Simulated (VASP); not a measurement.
Enthalpies of HgSe started in several structure types, each of which keeps its space group, in meV/atom over the zinc blende form. Computed with PBEsol GGA, VASP's PBE PAW potentials (set 64) (plane waves; VASP 6.6.1).

```json
[
 {"P (GPa)": "0", "zinc blende": "0", "NiAs type": "171"},
 {"P (GPa)": "5", "zinc blende": "0", "NiAs type": "9"},
 {"P (GPa)": "10", "zinc blende": "0", "NiAs type": "-134"},
 {"P (GPa)": "20", "zinc blende": "0", "NiAs type": "-388"},
 {"P (GPa)": "30", "zinc blende": "0", "NiAs type": "-616"},
 {"P (GPa)": "45", "zinc blende": "0", "NiAs type": "-930"}
]
```

Question: Which of these forms is stable at each pressure?

Answer: The zinc blende form is lowest at 0 and 5 GPa; NiAs type takes over from zinc blende just above 5 GPa and is lowest from 10 GPa on (by linear interpolation, static lattice, among these forms alone). This isn't the real phase sequence: the cinnabar and rock salt forms, which HgSe takes under pressure in experiment, aren't compared here.

Structures that changed their space group on the way, and pressures that one of them lacks, are left out.
